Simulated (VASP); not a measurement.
# YTi: structure and properties in VASP, part 2 of 2

What structure does YTi take at this level, and what are its properties? The cell is generated by rule, not measured, and may not be a known phase. Left out of this account: at least 1 further run (elastic: elastic constants of a metal on too coarse a mesh).

VASP 6.6.1, plane waves and PAW; the level of theory is named at each step.

Still holding for the runs below: This run has no spin polarisation. Its electron count is odd, so without a moment it is a metal by construction. The k-mesh is coarse for a metal.

So far. Step 7 (Core levels (PW91 + D4)): At these settings, which differ from those of the relaxation, the cell is under a pressure of 0.4 GPa. Step 8 (Bands along the symmetry lines (PW91 + D4 + SOC)): There is no gap at this level. The relaxed cell has a = 3.586 Å (conventional setting).

**9. Vibrations at Γ (PW91 + D4)**

This step: PW91 with D4; plane waves and PAW (Y_sv, Ti_sv); invented cell (VASP 6.6.1).

Zone-centre modes test whether the atoms sit at a minimum within this cell. IBRION = 6 takes the force constants from differences of forces between displaced cells, so the forces must be tight.

File INCAR:

```
SYSTEM = YTi
PREC = Accurate
ENCUT = 400
EDIFF = 1E-08
NELM = 100
ISMEAR = 1
SIGMA = 0.2
LREAL = .FALSE.
ALGO = Normal
GGA = 91
IVDW = 13
VDW_S6 = 1
VDW_S8 = 0.77283111
VDW_A1 = 0.39581542
VDW_A2 = 4.93405761
LORBIT = 11
LWAVE = .FALSE.
LCHARG = .FALSE.
IBRION = 6
NFREE = 2
POTIM = 0.015
ISIF = 2
NSW = 1
```

File POSCAR:

```
YTi
1.0
    3.5863537839      0.0000000000      0.0000000000
    0.0000000000      3.5863537839      0.0000000000
    0.0000000000      0.0000000000      3.5863537839
Y Ti
1 1
Direct
    0.5000000000      0.5000000000      0.5000000000
    0.0000000000      0.0000000000      0.0000000000
```

File KPOINTS:

```
Automatic mesh
0
Gamma
6 6 6
0 0 0
```

PAW data sets: Y_sv and Ti_sv (PBE family, release 64).

Run with:

```
mpirun -np 1 vasp_std
```

Elapsed: 25 s, on 1 MPI rank of Intel Xeon 6975P-C (Granite Rapids), shared host; peak memory 0.16 GiB.

The last energy, forces, stress and levels in OUTCAR belong to the last displaced cell, not to the cell of POSCAR.

Numbers from this step:

```
bands                     : 15
irreducible k-points      : 20
pressure of the cell      : 0.3936 GPa
largest force of the cell : 0 eV/Å
```

Modes at Γ, with each element's share of the kinetic energy:

| mode | frequency (cm⁻¹) | symmetry | Y % | Ti % |
| --- | --- | --- | --- | --- |
| 1 | -0.2 | acoustic | 65 | 35 |
| 2 | -0.2 | acoustic | 65 | 35 |
| 3 | -0.2 | acoustic | 65 | 35 |
| 4 | 195.3 | T1u | 35 | 65 |
| 5 | 195.3 | T1u | 35 | 65 |
| 6 | 195.3 | T1u | 35 | 65 |

Displacements in mode 5 (195.3 cm⁻¹), the largest set to 1:
```
Y1   0.00  0.00 -0.54
Ti2  0.00  0.00  1.00
```

The three acoustic modes lie within 0.2 cm⁻¹ of zero, and all others are real. By the characters of their eigenvectors the optical modes sort into (cm⁻¹) infrared active: T1u 195.

**10. Band structure (PW91 + D4) with a changed input**

Levels along the symmetry lines show where the bands peak and cross; KPOINTS_OPT computes them in the converged potential. Some settings are moved from the usual, to see what they do.

INCAR, as its differences from that of step 9:

```diff
@@ -3,3 +3,3 @@
 ENCUT = 400
-EDIFF = 1E-08
+EDIFF = 1E-06
 NELM = 100
@@ -18,6 +18 @@
 LCHARG = .FALSE.
-IBRION = 6
-NFREE = 2
-POTIM = 0.015
-ISIF = 2
-NSW = 1
```

POSCAR is that of step 9.

File KPOINTS:

```
Automatic mesh
0
Gamma
5 5 5
0 0 0
```

File KPOINTS_OPT:

```
Line mode
16
Line-mode
Reciprocal
  0.00000000   0.00000000   0.00000000 GAMMA
  0.00000000   0.50000000   0.00000000 X

  0.00000000   0.50000000   0.00000000 X
  0.50000000   0.50000000   0.00000000 M

  0.50000000   0.50000000   0.00000000 M
  0.00000000   0.00000000   0.00000000 GAMMA

  0.00000000   0.00000000   0.00000000 GAMMA
  0.50000000   0.50000000   0.50000000 R

  0.50000000   0.50000000   0.50000000 R
  0.00000000   0.50000000   0.00000000 X

  0.50000000   0.50000000   0.00000000 M
  0.50000000   0.50000000   0.50000000 R
```

Run with:

```
mpirun -np 1 vasp_std
```

Elapsed: 10 s, on 1 MPI rank; peak memory 0.14 GiB.

The mesh holds 10 irreducible points against 20.

This step gave:

```yaml
scf_cycles: 15
irreducible_k_points: 10
free_energy_toten: -13.85 eV
energy_at_zero_smearing: -13.85 eV
fermi_energy: 5.304 eV
pressure: 0.005081 GPa
```

The electronic bands at the labelled points (eV, zero at the Fermi level; # counts the bands kept in this run):

| point | #1 | #2 | #3 | #4 | #5 |
| --- | --- | --- | --- | --- | --- |
| Γ | -5.28 | -1.87 | -1.87 | 0.94 | 0.94 |
| 0.47 of the way | -4.43 | -1.48 | -1.42 | 0.86 | 0.86 |
| X | -2.40 | -2.02 | -0.26 | 0.70 | 0.85 |
| 0.47 of the way | -2.14 | -2.02 | -0.14 | 0.30 | 0.32 |
| M | -2.57 | -1.94 | -0.25 | -0.25 | 1.30 |
| 0.47 of the way | -3.36 | -1.37 | -0.63 | 0.25 | 0.42 |
| Γ | -5.28 | -1.87 | -1.87 | 0.94 | 0.94 |
| 0.47 of the way | -3.04 | -0.77 | -0.77 | 0.01 | 0.13 |
| R | -0.69 | -0.69 | -0.69 | -0.11 | -0.11 |
| 0.47 of the way | -1.68 | -1.14 | -0.66 | -0.15 | -0.02 |
| X | -2.40 | -2.02 | -0.26 | 0.70 | 0.85 |
| jump to M | -2.57 | -1.94 | -0.25 | -0.25 | 1.30 |
| 0.53 of the way | -1.72 | -0.94 | -0.49 | -0.49 | 0.40 |
| R | -0.69 | -0.69 | -0.69 | -0.11 | -0.11 |

Of the projections kept (Y, Ti), the largest for each band there, as a share of the weight inside these atoms' spheres; weight between the spheres isn't counted:

| point | #1 | #2 | #3 | #4 | #5 |
| --- | --- | --- | --- | --- | --- |
| Γ | Y 0.59 | Ti 0.55 | Ti 0.55 | Ti 0.84 | Ti 0.84 |
| X | Y 0.80 | Y 0.51 | Ti 0.97 | Y 1.00 | Ti 0.92 |
| M | Y 0.53 | Ti 0.55 | Ti 0.70 | Ti 0.70 | Y 0.77 |
| Γ | Y 0.59 | Ti 0.55 | Ti 0.55 | Ti 0.84 | Ti 0.84 |
| R | Y 0.82 | Y 0.82 | Y 0.82 | Ti 0.76 | Ti 0.76 |
| X | Y 0.80 | Y 0.51 | Ti 0.97 | Y 1.00 | Ti 0.92 |

Against the sound run “Bands along the symmetry lines (PW91 + D4)”, the energy at zero smearing moves by -28.2 meV an atom, the pressure by -0.38 GPa and the Fermi level by +0.05 eV.

**11. Results**

| Property | Result |
| --- | --- |
| relaxed volume | 23.06 Å³/atom |
| relaxed conventional cell a, b, c | 3.586, 3.586, 3.586 Å |
| space group after relaxing, within 0.02 Å | Pm-3m (No. 221) |
| band gap | none, a metal |
| DOS at the Fermi level | 4.66 states/eV/cell |
| shallowest level of the frozen cores | Y1 3d, 144.8 eV deep |
| band gap (PW91 + D4 + SOC) | none, a metal |
| highest zone-centre mode | 195 cm⁻¹ |

In words: With PW91 + D4, YTi relaxes to 23.06 Å³/atom in space group Pm-3m (held by the symmetry of the run) and comes out as a metal. Bands along the symmetry lines (PW91 + D4): Of the bands kept, 3 cross the Fermi level on this path. Bands along the symmetry lines (PW91 + D4 + SOC): Of the bands kept, 8 cross the Fermi level on this path (spinor bands, one electron each). Vibrations at Γ (PW91 + D4): The highest mode in this list at Γ, 195.3 cm⁻¹, has its largest share on Ti (65 % of the kinetic energy). Band structure (PW91 + D4) with a changed input: Of the bands kept, 3 cross the Fermi level on this path. LASPH was switched on together with spin-orbit coupling, so shifts put down to the coupling hold both changes, and that of the mesh where it differs. The k-sampling is coarse for a metal, so the Fermi level, pressures and the shape of the cell carry errors. With an odd electron count and no spin the cell is a metal by construction. Modes at Γ alone can't show that the crystal is stable at other wave vectors. No search among competing phases was made. All values are for a static lattice at zero temperature.

[Lines on the potential files, build, host, timing and source positions are cut from VASP's logs without a mark.]

[Logs are printed without paths, hosts, clocks, repeated set-up lines and the standing remarks that a program may print on its own settings, such as how far it seeks lower states.]

[Hosts, paths, dates, database ids (printed as entryN), source tags and the programs' standing remarks are cut or masked in the printed files.]

[A measured line is paired with the nearest computed mode of its activity, which favours agreement.]

[In band tables of VASP the shares of atoms and orbitals are scaled to a sum of 1 inside the atoms' spheres.]
